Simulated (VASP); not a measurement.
These are LDA (Ceperley-Alder, Perdew-Zunger), VASP's LDA PAW potentials (set 64) (plane waves; VASP 6.6.1) values and carry that method's errors.

The input files of a VASP run:

### KPOINTS
```
K-points
0
G
5 5 6
0 0 0
```

### POSCAR
```
PtRh3
7.689290
 -0.2495887137   0.2495887137   0.5000000000
  0.2495887137  -0.2495887137   0.5000000000
  0.2495887137   0.2495887137  -0.5000000000
Rh Pt
3 1
Cart
  0.0137857830   0.2463420637   0.2382830000
  0.2461498804  -0.0023366495   0.2639700000
 -0.0043735430  -0.0062369724   0.5060435000
 -0.0059734067   0.0118202719  -0.0082965000
```

INCAR:
```
LASPH = T   # aspherical one-centre terms
NELM = 100
SIGMA = 0.1
EDIFF = 1E-6   # SCF stop (eV)
ISIF = 2
ISMEAR = 0
PREC = Accurate
LREAL = F
LWAVE = F
ALGO = Normal   # blocked Davidson
SYSTEM = PtRh3
LMAXMIX = 6
ENCUT = 300   # plane-wave cut-off (eV)
LCHARG = F
```

POTCAR, in this order: Rh_pv Pt (LDA.64 set). Program: vasp_std.

Output of the run:

**OSZICAR**
```
       N       E                     dE             d eps       ncg     rms          rms(c)
DAV:   1     0.469908113184E+03    0.46991E+03   -0.24801E+04  5632   0.125E+03
DAV:   2    -0.208221504169E+02   -0.49073E+03   -0.47974E+03  5715   0.435E+02
DAV:   3    -0.352823443747E+02   -0.14460E+02   -0.14209E+02  5310   0.821E+01
DAV:   4    -0.354503532844E+02   -0.16801E+00   -0.16754E+00  5342   0.840E+00
DAV:   5    -0.354528138244E+02   -0.24605E-02   -0.24604E-02  5296   0.104E+00    0.224E+01
DAV:   6    -0.335079429330E+02    0.19449E+01   -0.78397E+00  5068   0.190E+01    0.107E+01
DAV:   7    -0.336817525074E+02   -0.17381E+00   -0.36746E+00  5044   0.158E+01    0.690E+00
DAV:   8    -0.332823098581E+02    0.39944E+00   -0.26115E+00  5038   0.125E+01    0.360E+00
DAV:   9    -0.332798461847E+02    0.24637E-02   -0.47259E-01  5224   0.706E+00    0.258E+00
DAV:  10    -0.332444277838E+02    0.35418E-01   -0.16942E-01  5230   0.406E+00    0.520E-01
DAV:  11    -0.332422673178E+02    0.21605E-02   -0.15397E-02  5114   0.123E+00    0.180E-01
DAV:  12    -0.332421200713E+02    0.14725E-03   -0.93378E-04  5106   0.315E-01    0.594E-02
DAV:  13    -0.332421262584E+02   -0.61870E-05   -0.57977E-05  5226   0.546E-02    0.178E-02
DAV:  14    -0.332421266756E+02   -0.41720E-06   -0.40852E-06  4315   0.170E-02
   1 F= -.33242127E+02 E0= -.33225839E+02  d E =-.325747E-01
```

OUTCAR:
```
------------------------ aborting loop because EDIFF is reached ----------------------------------------
  FORCE on cell =-STRESS in cart. coord.  units (eV):
  Direction    XX          YY          ZZ          XY          YZ          ZX
  --------------------------------------------------------------------------------------
  Total       -2.5948965     -2.5026976     -1.8438321     -0.0462050     -0.4387055     -0.3008650
  in kB      -73.3993162    -70.7913772    -52.1546869     -1.3069558    -12.4092360     -8.5102774
  external PRESSURE =     -65.4484601 kB  Pullay stress =       0.0000000 kB
  volume of cell :       56.64
      direct lattice vectors                 reciprocal lattice vectors
    -1.919160000  1.919160000  3.844645000     0.000000000  0.260530649  0.130051019
     1.919160000 -1.919160000  3.844645000     0.260530649  0.000000000  0.130051019
     1.919160000  1.919160000 -3.844645000     0.260530649  0.260530649  0.000000000
 POSITION                                       TOTAL-FORCE (eV/Angst)
 -----------------------------------------------------------------------------------
      0.10600      1.89420      1.83223        -1.571102      0.436941      0.863337
      1.89272     -0.01797      2.02974         0.446321      0.622246     -1.420429
      1.88553      1.87120      0.04647         0.603776      0.797496     -0.458675
      1.87323     -1.82827      3.78085         0.521005     -1.856683      1.015766
 -----------------------------------------------------------------------------------
    total drift:                               -0.000250      0.000644     -0.000368
  FREE ENERGIE OF THE ION-ELECTRON SYSTEM (eV)
  ---------------------------------------------------
  free  energy   TOTEN  =       -33.2421266756 eV

  energy  without entropy=      -33.2095519568  energy(sigma->0) =      -33.22583932
```
(Selected blocks of OUTCAR.)

### OUTCAR
```
 val. band max:       11.5405713513   @ k =  -0.4000   0.0000   0.3333

 cond. band min:      11.5434421461   @ k =  -0.4000   0.4000   0.3333


 Fermi energy:        11.5428313195

 k-point     1 :       0.0000    0.0000    0.0000
  band No.  band energies     occupation
      1     -35.2112      2.00000
      2     -35.0728      2.00000
      3     -35.0141      2.00000
      4     -35.0043      2.00000
      5     -34.8938      2.00000
      6     -34.8413      2.00000
      7     -34.6802      2.00000
      8     -34.6725      2.00000
      9     -34.6370      2.00000
     10       2.7491      2.00000
     11       4.8944      2.00000
     12       5.2751      2.00000
     13       5.9753      2.00000
     14       6.5747      2.00000
     15       6.8857      2.00000
     16       7.1364      2.00000
     17       7.6512      2.00000
     18       7.7119      2.00000
     19       8.1677      2.00000
     20       8.2719      2.00000
     21       8.5023      2.00000
     22       9.6504      2.00000
     23      10.0940      2.00000
     24      10.4133      2.00000
     25      10.5821      2.00000
     26      11.9642      0.00000
     27      12.1000      0.00000
     28      12.2861      0.00000
     29      12.3202      0.00000
     30      12.3896      0.00000
     31      14.4793      0.00000
     32      20.0277      0.00000
     33      20.3550      0.00000

 k-point     2 :       0.2000   -0.0000    0.0000
  band No.  band energies     occupation
      1     -35.2039      2.00000
      2     -35.0649      2.00000
      3     -35.0068      2.00000
      4     -34.9736      2.00000
      5     -34.9178      2.00000
      6     -34.8141      2.00000
      7     -34.7174      2.00000
      8     -34.6780      2.00000
      9     -34.6592      2.00000
     10       3.3939      2.00000
     11       5.2983      2.00000
     12       5.6343      2.00000
     13       6.0313      2.00000
     14       6.4322      2.00000
     15       6.7147      2.00000
...
```

At this cut-off the stress carries a Pulay error, which pulls relaxed volumes low. Unless said otherwise, spin-orbit coupling is left out, though it shifts the bands of the heavy elements here.

The structure comes from a computed database's PtRh3 entry, with the atoms displaced at random from their sites, hence the large forces and the lack of symmetry; how the undisplaced crystal stands against other phases isn't given here. The cell was not relaxed at this level. The k-mesh is coarse (spacing up to 0.39 per Å, 2π included), so the numbers may not be converged in it. The electron count is odd and the run is not spin-polarised, which forces a metal.
